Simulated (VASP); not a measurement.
# Br (P6_3/mmc) in VASP: further runs

Runs on Br. Level: PBE. Tasks: single point.

Program: VASP 6.6.1. These are calculated values, not measurements. Logs are shortened: lines on timing, memory, paths and dates and some standing lists are left out, and cuts for length are marked.

**1. The cell of the first run**

The structure is hexagonal, space group P6_3/mmc (No. 194). Conventional cell: a = 3.024 Å, b = 3.024 Å, c = 9.147 Å, α = 90.00°, β = 90.00°, γ = 120.00°. Within 4.0 Å of Br (site symmetry -6m2) lie 6 Br at 3.02 Å.

**2. Single point, PBE**

File INCAR:

```
PREC = Accurate
ENCUT = 520
EDIFF = 1E-6
ISMEAR = -1
SIGMA = 0.05
LREAL = False
LASPH = True
NELM = 60
ALGO = Normal
ISIF = 2
LWAVE = False
LCHARG = True
GGA = PE
LELF = True
LVHAR = True
NBANDS = 14
```

File KPOINTS:

```
Automatic mesh
0
Gamma
  16 16 5
```

File POSCAR:

```
Br
1.0
    3.0235913857      0.0000000000      0.0000000000
   -1.5117956929      2.6185069507      0.0000000000
    0.0000000000      0.0000000000      9.1467388294
Br
2
Direct
    0.3333333333      0.6666666667      0.2500000000
    0.6666666667      0.3333333333      0.7500000000
```

Potentials or basis: VASP PAW PBE potentials, release 64 (Br).

Launch:

```bash
$ cat potpaw_PBE.64/Br/POTCAR > POTCAR
$ mpirun -np 1 vasp_std > vasp.out
```

OUTCAR:

```text
PREC = Accurate
   ENCUT = 520
   EDIFF = 1E-6
   ISMEAR = -1
   LREAL = False
   LASPH = True
   NELM = 60
   ISIF = 2
   GGA = PE

 ion  position               nearest neighbor table
   1  0.333  0.667  0.250-
   2  0.667  0.333  0.750-

  LATTYP: Found a hexagonal cell.
 ALAT       =     3.0235913857
 C/A-ratio  =     3.0251239875

  Lattice vectors:

 A1 = (   3.0235913857,   0.0000000000,   0.0000000000)
 A2 = (  -1.5117956929,   2.6185069507,   0.0000000000)
 A3 = (   0.0000000000,   0.0000000000,   9.1467388294)

Analysis of symmetry for initial positions (statically):
=====================================================================
 Subroutine PRICEL returns:
 Original cell was already a primitive cell.

 Routine SETGRP: Setting up the symmetry group for a
 hexagonal supercell.

 Subroutine GETGRP returns: Found 24 space group operations
 (whereof 12 operations were pure point group operations)
 out of a pool of 24 trial point group operations.

The static configuration has the point symmetry D_3d.
 The point group associated with its full space group is D_6h.

Analysis of symmetry for dynamics (positions and initial velocities):
=====================================================================
 Subroutine PRICEL returns:
 Original cell was already a primitive cell.

 Routine SETGRP: Setting up the symmetry group for a
 hexagonal supercell.

 Subroutine GETGRP returns: Found 24 space group operations
 (whereof 12 operations were pure point group operations)
 out of a pool of 24 trial point group operations.

The dynamic configuration has the point symmetry D_3d.
 The point group associated with its full space group is D_6h.

 Subroutine INISYM returns: Found 24 space group operations
 (whereof 12 operations are pure point group operations),
 and found     1 'primitive' translations

----------------------------------------------------------------------------------------

                                     Primitive cell

  volume of cell :      72.4174

  direct lattice vectors                    reciprocal lattice vectors
     3.023591386  0.000000000  0.000000000     0.330732521  0.190948510  0.000000000
    -1.511795693  2.618506951  0.000000000     0.000000000  0.381897019  0.000000000
     0.000000000  0.000000000  9.146738829     0.000000000  0.000000000  0.109328584

  length of vectors
     3.023591386  3.023591386  9.146738829     0.381897020  0.381897019  0.109328584

  position of ions in fractional coordinates (direct lattice)
     0.333333333  0.666666667  0.250000000
     0.666666667  0.333333333  0.750000000

  ion indices of the primitive-cell ions
   primitive index   ion index
                 1           1
                 2           2

----------------------------------------------------------------------------------------

 KPOINTS: Automatic mesh

Automatic generation of k-mesh.
 Grid dimensions read from file:
 generate k-points for:   16   16    5

 Generating k-lattice:

  Cartesian coordinates                     Fractional coordinates (reciprocal lattice)
     0.020670783  0.011934282  0.000000000     0.062500000  0.000000000  0.000000000
     0.000000000  0.023868564  0.000000000     0.000000000  0.062500000  0.000000000
     0.000000000  0.000000000  0.021865717     0.000000000  0.000000000  0.200000000

  Length of vectors
     0.023868564  0.023868564  0.021865717

  Shift w.r.t. Gamma in fractional coordinates (k-lattice)
     0.000000000  0.000000000  0.000000000

 Subroutine IBZKPT returns following result:
 ===========================================

 Found     90 irreducible k-points:

 Following reciprocal coordinates:
            Coordinates               Weight
  0.000000  0.000000  0.000000      1.000000
  0.062500  0.000000  0.000000      6.000000
  0.125000  0.000000  0.000000      6.000000
  0.187500  0.000000  0.000000      6.000000
  0.250000  0.000000  0.000000      6.000000
  0.312500  0.000000  0.000000      6.000000
[... 16 lines left out ...]
  0.187500  0.187500  0.000000      6.000000
  0.250000  0.187500  0.000000     12.000000
 [... further k-points ...]
   k-points           NKPTS =     90   k-points in BZ     NKDIM =     90   number of bands    NBANDS=     14
   number of dos      NEDOS =    301   number of ions     NIONS =      2
   total plane-waves  NPLWV =  40320
   dimension x,y,z NGX =    24 NGY =   24 NGZ =   70
   dimension x,y,z NGXF=    48 NGYF=   48 NGZF=  140
   ions per type =               2
   NGX,Y,Z   is equivalent  to a cutoff of  13.20, 13.20, 12.72 a.u.
   NGXF,Y,Z  is equivalent  to a cutoff of  26.39, 26.39, 25.45 a.u.
 SYSTEM =  unknown system
   PREC   = accura    normal or accurate (medium, high low for compatibility)
   ISTART =      0    job   : 0-new  1-cont  2-samecut
   ICHARG =      2    charge: 1-file 2-atom 10-const
   ISPIN  =      1    spin polarized calculation?
   LNONCOLLINEAR =      F non collinear calculations
   LSORBIT =      F    spin-orbit coupling
   LASPH  =      T    aspherical Exc in radial PAW
   ENCUT  =  520.0 eV  38.22 Ry    6.18 a.u.   5.62  5.62 17.01*2*pi/ulx,y,z
   NELM   =     60;   NELMIN=  2; NELMDL= -5     # of ELM steps
   EDIFF  = 0.1E-05   stopping-criterion for ELM
   LREAL  =      F    real-space projection
   EDIFFG = 0.1E-04   stopping-criterion for IOM
   NSW    =      0    number of steps for IOM
   IBRION =     -1    ionic relax: 0-MD 1-quasi-New 2-CG
   NFREE  =      0    steps in history (QN), initial steepest desc. (CG)
   ISIF   =      2    stress and relaxation
   ISYM   =      2    0-nonsym 1-usesym 2-fastsym
   POTIM  = 0.5000    time-step for ionic-motion
   TEBEG  =    0.0;   TEEND  =   0.0 temperature during run
   PSTRESS=    0.0 pullay stress
   NELECT =      14.0000    total number of electrons
   NUPDOWN=      -1.0000    fix difference up-down
   EMIN   =  10.00;   EMAX   =-10.00  energy-range for DOS
   EFERMI =   0.00;   METHOD = LEGACY
   ISMEAR =    -1;   SIGMA  =   0.05  broadening in eV -4-tet -1-fermi 0-gaus
   EFERMI_NEDOS =   21; number of points for ismear=-14 and -15
   IALGO  =     38    algorithm
   IMIX   =      4    mixing-type and parameters
     AMIX     =   0.40;   BMIX     =  1.00
     AMIX_MAG =   1.60;   BMIX_MAG =  1.00
  volume/ion in A,a.u.               =      36.21       244.35
  Fermi-wavevector in a.u.,A,eV,Ry     =   0.946607  1.788828 12.191707  0.896065
  Thomas-Fermi vector in A             =   2.074621
   LORBIT       =      0    0 simple, 1 ext, 2 COOP (PROOUT), +10 PAW based schemes
   GGA     = PE    functional components
   LHFCALC =     F    Hartree Fock is set to
   AEXX    =    0.0000 exact exchange contribution
   IVDW    =     0    specifies the selected vdW correction
   LEPSILON=     F    determine dielectric tensor
   LRPA    =     F    only Hartree local field effects (RPA)
 non-spin polarized calculation
  energy-cutoff  :      520.00
  volume of cell :       72.42
 maximum number of plane-waves:      1972
 NGX is ok and might be reduce to    24
   NGX = 11   NGY = 11   NGZ = 35

 number of electron      14.0000002 magnetization

 Free energy of the ion-electron system (eV)
  ---------------------------------------------------
  ext. energy  EPLUGINS =         0.00000000
  ---------------------------------------------------
  free energy    TOTEN  =        -2.47397828 eV

  energy without entropy =       -2.45749883  energy(sigma->0) =       -2.46573856

 E-fermi :  -0.5265     XC(G=0):  -7.4621

 val. band max:       -0.5317753466   @ k =   0.5000   0.0000   0.0000
 cond. band min:      -0.5002629310   @ k =   0.4375   0.0000   0.0000
 fundamental gap:      0.0315124157
 Fermi energy:        -0.5264985021

 k-point     1 :       0.0000    0.0000    0.0000
  band No.  band energies     occupation
      1     -16.1619      2.00000
      2     -16.1334      2.00000
      3      -3.8398      2.00000
      4      -3.2308      2.00000
      5       1.1264      0.00000
      6       1.1264      0.00000
      7       1.1328      0.00000
      8       1.1328      0.00000
      9       4.5591      0.00000
     10       8.1946      0.00000
     11      10.0722      0.00000
     12      10.3508      0.00000
     13      11.0437      0.00000
     14      13.2063      0.00000

 k-point     2 :       0.0625    0.0000    0.0000
  band No.  band energies     occupation
      1     -16.1065      2.00000
      2     -16.0782      2.00000
      3      -3.7804      2.00000
      4      -3.1774      2.00000
      5       0.7509      0.00000
      6       0.7557      0.00000
      7       1.0444      0.00000
      8       1.0524      0.00000
      9       4.6596      0.00000
     10       8.2188      0.00000
     11      10.3906      0.00000
     12      10.6906      0.00000
     13      11.1514      0.00000
     14      12.7767      0.00000

 k-point     3 :       0.1250    0.0000    0.0000
  band No.  band energies     occupation
      1     -15.9436      2.00000
      2     -15.9160      2.00000
      3      -3.6052      2.00000
      4      -3.0208      2.00000
      5      -0.1990      0.00286
      6      -0.1879      0.00229
      7       0.8222      0.00000
      8       0.8334      0.00000
      9       4.9361      0.00000
     10       8.2737      0.00000
     11      10.8277      0.00000
     12      11.0799      0.00000
     13      11.3555      0.00000
     14      12.4566      0.00000
[... 324 lines left out ...]
 k-point    23 :       0.1875    0.1875    0.0000
  band No.  band energies     occupation
      1     -14.8805      2.00000
      2     -14.8601      2.00000
      3      -3.5843      2.00000
      4      -3.5730      2.00000
      5      -2.4451      2.00000
      6      -2.0290      2.00000
      7      -1.1568      1.99999
      8      -1.1417      1.99999
      9       6.8754      0.00000
     10       7.9842      0.00000
     11       9.7787      0.00000
     12      11.1851      0.00000
     13      11.2967      0.00000
     14      12.5837      0.00000

 k-point    24 :       0.2500    0.1875    0.0000
  band No.  band energies     occupation
      1     -14.5411      2.00000
      2     -14.5245      2.00000
      3      -4.2714      2.00000
      4      -4.2556      2.00000
      5      -2.0629      2.00000
      6      -1.7712      2.00000
      7      -1.7526      2.00000
      8      -1.7305      2.00000
      9       7.6918      0.00000
     10       7.7234      0.00000
     11       9.0682      0.00000
     12      11.2023      0.00000
     13      11.3522      0.00000
     14      11.7291      0.00000

 [... further k-points ...]

------------------------ aborting loop because EDIFF is reached ----------------------------------------

  FORCE on cell =-STRESS in cart. coord.  units (eV):
  Direction    XX          YY          ZZ          XY          YZ          ZX
  --------------------------------------------------------------------------------------
  -------------------------------------------------------------------------------------
  Total        0.0049451      0.0049451      0.0019976     -0.0000000     -0.0000000      0.0000000
  in kB        0.1094060      0.1094060      0.0441956     -0.0000000     -0.0000000      0.0000000
  external PRESSURE =       0.0876692 kB  Pullay stress =       0.0000000 kB

 VOLUME and BASIS-vectors are now :
 -----------------------------------------------------------------------------
  energy-cutoff  :      520.00
  volume of cell :       72.42
      direct lattice vectors                 reciprocal lattice vectors
     3.023591386  0.000000000  0.000000000     0.330732521  0.190948510  0.000000000
    -1.511795693  2.618506951  0.000000000     0.000000000  0.381897019  0.000000000
     0.000000000  0.000000000  9.146738829     0.000000000  0.000000000  0.109328584

 POSITION                                       TOTAL-FORCE (eV/Angst)
 -----------------------------------------------------------------------------------
     -0.00000      1.74567      2.28668         0.000000     -0.000000      0.000000
      1.51180      0.87284      6.86005        -0.000000      0.000000      0.000000
 -----------------------------------------------------------------------------------
    total drift:                               -0.000000      0.000000     -0.000000

  FREE ENERGIE OF THE ION-ELECTRON SYSTEM (eV)
  ---------------------------------------------------
  free  energy   TOTEN  =        -2.4739782826 eV

  energy  without entropy=       -2.4574988286  energy(sigma->0) =       -2.46573856
```

Run time: 92 s. Hardware: 1 thread of Intel Xeon 8259CL, shared host; peak memory 0.23 GiB.

What came out:

```
Free energy            : -2.4740 eV
Pressure               : 0.0 GPa
Band gap on the k mesh : zero (bands 7 and 8 overlap by 2.89 eV)
```

Caveat: this functional lacks dispersion, which binds the layers, so the pressure and a relaxed spacing across them are unreliable.

[end of part 1 of 2]
